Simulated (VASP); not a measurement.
Output of a VASP run:

### OSZICAR
```
       N       E                     dE             d eps       ncg     rms          rms(c)
DAV:   1     0.393041374430E+03    0.39304E+03   -0.20875E+04  2112   0.177E+03
DAV:   2    -0.531862027695E+02   -0.44623E+03   -0.43726E+03  2440   0.685E+02
DAV:   3    -0.916350256281E+02   -0.38449E+02   -0.37795E+02  3924   0.157E+02
DAV:   4    -0.937548487350E+02   -0.21198E+01   -0.21125E+01  3238   0.292E+01
DAV:   5    -0.938578977230E+02   -0.10305E+00   -0.10309E+00  3572   0.649E+00    0.194E+01
DAV:   6    -0.759078257685E+02    0.17950E+02   -0.34618E+01  3168   0.505E+01    0.533E+00
DAV:   7    -0.721337911225E+02    0.37740E+01   -0.26093E+00  2590   0.127E+01    0.234E+00
DAV:   8    -0.720791141481E+02    0.54677E-01   -0.10811E+00  2626   0.912E+00    0.134E+00
DAV:   9    -0.725523196474E+02   -0.47321E+00   -0.37392E-01  2618   0.586E+00    0.324E-01
DAV:  10    -0.725685489728E+02   -0.16229E-01   -0.10478E-01  3186   0.255E+00    0.327E-01
DAV:  11    -0.725908394092E+02   -0.22290E-01   -0.22411E-02  3220   0.114E+00    0.238E-01
DAV:  12    -0.725841526135E+02    0.66868E-02   -0.24404E-02  2522   0.129E+00    0.133E-01
DAV:  13    -0.725973125202E+02   -0.13160E-01   -0.67852E-03  2620   0.672E-01    0.325E-02
DAV:  14    -0.725979780431E+02   -0.66552E-03   -0.61337E-04  3646   0.202E-01    0.322E-02
DAV:  15    -0.725979908191E+02   -0.12776E-04   -0.61374E-04  3020   0.148E-01    0.479E-02
DAV:  16    -0.725984003473E+02   -0.40953E-03   -0.15810E-04  2496   0.116E-01    0.400E-02
DAV:  17    -0.725984093454E+02   -0.89981E-05   -0.17063E-05  3344   0.361E-02    0.397E-02
DAV:  18    -0.725984494032E+02   -0.40058E-04   -0.70632E-06  2210   0.231E-02    0.355E-02
DAV:  19    -0.725984562816E+02   -0.68784E-05   -0.23302E-05  2754   0.319E-02    0.220E-02
DAV:  20    -0.725984471989E+02    0.90827E-05   -0.52667E-06  2494   0.169E-02    0.160E-02
DAV:  21    -0.725984421238E+02    0.50750E-05   -0.12369E-06  1638   0.858E-03    0.119E-02
DAV:  22    -0.725984404182E+02    0.17057E-05   -0.32915E-06  2044   0.103E-02    0.774E-03
DAV:  23    -0.725984383913E+02    0.20268E-05   -0.40769E-06  2324   0.125E-02    0.174E-03
DAV:  24    -0.725984378526E+02    0.53874E-06   -0.30526E-07  1554   0.700E-03
   1 F= -.72598438E+02 E0= -.72598597E+02  d E =-.725984E+02
```

### OUTCAR
```
------------------------ aborting loop because EDIFF is reached ----------------------------------------
  FORCE on cell =-STRESS in cart. coord.  units (eV):
  Direction    XX          YY          ZZ          XY          YZ          ZX
  --------------------------------------------------------------------------------------
  Total        0.0202969      0.0202969      0.0196216      0.0000000      0.0000000      0.0000000
  in kB        0.7502017      0.7502017      0.7252413      0.0000000      0.0000000      0.0000000
  external PRESSURE =       0.7418816 kB  Pullay stress =       0.0000000 kB
  volume of cell :       43.35
      direct lattice vectors                 reciprocal lattice vectors
     2.925568149  0.000000000  0.000000000     0.341813948  0.197346365  0.000000000
    -1.462784075  2.533616470  0.000000000     0.000000000  0.394692729  0.000000000
     0.000000000  0.000000000  5.848040542     0.000000000  0.000000000  0.170997447
 POSITION                                       TOTAL-FORCE (eV/Angst)
 -----------------------------------------------------------------------------------
      0.00000      0.00000      2.92402         0.000000      0.000000      0.000000
      0.00000      0.00000      0.00000         0.000000      0.000000      0.000000
      1.46279      0.84454      1.46201         0.000000     -0.000000      0.000000
     -0.00000      1.68908      4.38603        -0.000000      0.000000      0.000000
 -----------------------------------------------------------------------------------
    total drift:                                0.000000      0.000000      0.000000
  FREE ENERGIE OF THE ION-ELECTRON SYSTEM (eV)
  ---------------------------------------------------
  free  energy   TOTEN  =       -72.5984378526 eV

  energy  without entropy=      -72.5989167075  energy(sigma->0) =      -72.59859747

 reached required accuracy - stopping structural energy minimisation
```
(Selected blocks of OUTCAR.)

**POSCAR**
```
NbN
1
    2.9255681492     0.0000000000     0.0000000000
   -1.4627840746     2.5336164701     0.0000000000
    0.0000000000     0.0000000000     5.8480405424
Nb N
2 2
Direct
  0.0000000000   0.0000000000   0.5000000000
  0.0000000000   0.0000000000   0.0000000000
  0.6666670000   0.3333330000   0.2500000000
  0.3333330000   0.6666670000   0.7500000000
```

Question: Write an INCAR and KPOINTS that could have produced this output.

Answer: One answer among several that fit: the input of the run itself, r2SCAN meta-GGA, plane waves, VASP's PBE PAW potentials (set 64).

### INCAR
```
# general
SYSTEM   =  NbN
PREC     =  Accurate
ENCUT    =  520   # plane-wave cut-off (eV)
LREAL    =  .FALSE.
LASPH    =  .TRUE.

# electronic loop
EDIFF    =  1E-6   # SCF stop (eV)
NELM     =  100   # most electronic steps
ALGO     =  Normal   # blocked Davidson
LMAXMIX  =  4
LMIXTAU  =  .TRUE.

# smearing
ISMEAR   =  1   # Methfessel-Paxton
SIGMA    =  0.1   # width (eV)

# functional
METAGGA  =  R2SCAN

# ions
IBRION   =  2
NSW      =  60   # most ionic steps
ISIF     =  3   # ions, shape and volume
EDIFFG   =  -0.02   # ionic stop

# output
LWAVE    =  .FALSE.
LCHARG   =  .FALSE.
```

File KPOINTS:
```
Automatic mesh
0
G
11 11 5
```

POTCAR, in this order: Nb_sv N (PBE.64 set). Program: vasp_std.

The structure comes from a computed database's NbN entry (P6_3/mmc); how it stands against other phases isn't given here. It was relaxed first. The start is the result of an earlier pass.
